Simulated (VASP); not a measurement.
All values below come from PBE GGA, VASP's PBE PAW potentials (set 64) (plane waves; VASP).

VASP input:

INCAR:
```
# general
SYSTEM   =  GaN
PREC     =  Normal
ENCUT    =  500
LREAL    =  .False.
LASPH    =  .True.
NBANDS   =  604

# electronic loop
EDIFF    =  1E-8
NELM     =  1
ALGO     =  Exact

# smearing
ISMEAR   =  0
SIGMA    =  0.01

# functional
GGA      =  PE

# output
LWAVE    =  .True.
LCHARG   =  .False.

# other
LOPTICS  =  .True.
```

POSCAR:
```
GaN
1
    0.0000000000     2.2600000000     2.2600000000
    2.2600000000     0.0000000000     2.2600000000
    2.2600000000     2.2600000000     0.0000000000
Ga N
1 1
Direct
  0.0000000000   0.0000000000   0.0000000000
  0.2500000000   0.2500000000   0.2500000000
```

KPOINTS:
```
Automatic mesh
0
Gamma
4 4 4
0 0 0
```

POTCAR, in this order: Ga_d_GW N_GW_new (PBE.64 set). Program: vasp_std. Read from the step before: WAVECAR.

The run wrote:

**OSZICAR**
```
       N       E                     dE             d eps       ncg     rms          rms(c)
DIA:   1    -0.120802622003E+02   -0.12080E+02    0.00000E+00     0   0.000E+00
   1 F= -.12080262E+02 E0= -.12080262E+02  d E =0.000000E+00
 imaginary and real dielectric function
```

OUTCAR:
```


 plasma frequency squared (from intraband transitions) (eV^2)
  --------------------------------------------------------------------------------------
       0.000       0.000       0.000
       0.000       0.000       0.000
       0.000       0.000       0.000

 plasma frequency squared (from interband transitions, int dw w eps(2)(w)) (eV^2)
  --------------------------------------------------------------------------------------
     900.821       0.000      -0.000      -0.000      -0.000       0.000
      -0.000       0.000     900.821       0.000       0.000       0.000
      -0.000      -0.000       0.000      -0.000     900.821       0.000
```
(Selected blocks of OUTCAR.)

OUTCAR:
```
 val. band max:        5.6858658764   @ k =   0.0000   0.0000   0.0000

 cond. band min:       7.3380157736   @ k =   0.0000   0.0000   0.0000



 k-point     1 :       0.0000    0.0000    0.0000
  band No.  band energies     occupation
      1     -10.1832      2.00000
      2      -7.8425      2.00000
      3      -7.8425      2.00000
      4      -7.8425      2.00000
      5      -7.5369      2.00000
      6      -7.5369      2.00000
      7       5.6857      2.00000
      8       5.6859      2.00000
      9       5.6859      2.00000
     10       7.3380      0.00000
     11      15.8857      0.00000
     12      15.8857      0.00000
     13      15.8857      0.00000
     14      23.1581      0.00000
     15      24.3703      0.00000
     16      24.3703      0.00000
     17      24.3703      0.00000
     18      25.2829      0.00000
     19      25.2829      0.00000
     20      28.2378      0.00000
     21      38.2758      0.00000
     22      38.2759      0.00000
     23      38.2759      0.00000
     24      50.7288      0.00000
     25      50.7288      0.00000
     26      50.7288      0.00000
     27      51.6323      0.00000
     28      51.6323      0.00000
     29      51.6323      0.00000
     30      52.8439      0.00000
     31      52.8439      0.00000
     32      59.2057      0.00000
     33      63.7219      0.00000
     34      63.7219      0.00000
     35      63.7219      0.00000
     36      68.7111      0.00000
     37      69.8967      0.00000
     38      69.8967      0.00000
     39      69.8967      0.00000
     40      71.2876      0.00000
     41      71.2876      0.00000
     42      73.7920      0.00000
     43      73.7921      0.00000
     44      73.7921      0.00000
     45      74.9408      0.00000
     46      74.9408      0.00000
     47      74.9408      0.00000
     48      75.4691      0.00000
     49      75.4691      0.00000
     50      75.4691      0.00000
     51      77.1386      0.00000
     52      77.1386      0.00000
...
```

This step diagonalises the Hamiltonian once, starting from the orbitals of the step before, to get many empty bands. It is no self-consistent run of its own, so its total energy is only as good as the orbitals that it read.

The compound is GaN in the zinc blende structure, a metastable form; wurtzite is the usual one. The cell was not relaxed at this level. The k-mesh is coarse (spacing up to 0.60 per Å, 2π included), so the numbers may not be converged in it.
